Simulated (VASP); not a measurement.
These are PBEsol GGA, VASP's PBE PAW potentials (set 64) (plane waves; VASP) values and carry that method's errors. Each cell was relaxed at this level.

Task: Which of these has an unstable (imaginary) mode at Γ?
A) Cd2SeS, P3m1 (156)
B) Sn3Sb, Pm-3m (221)
C) LiHg, Pm-3m (221)
D) Mg, P6_3/mmc (194)

Result: B, Sn3Sb, Pm-3m (221). Its optical Γ-point modes are 71i (×3), 31i (×3), 61 (×3) cm⁻¹.
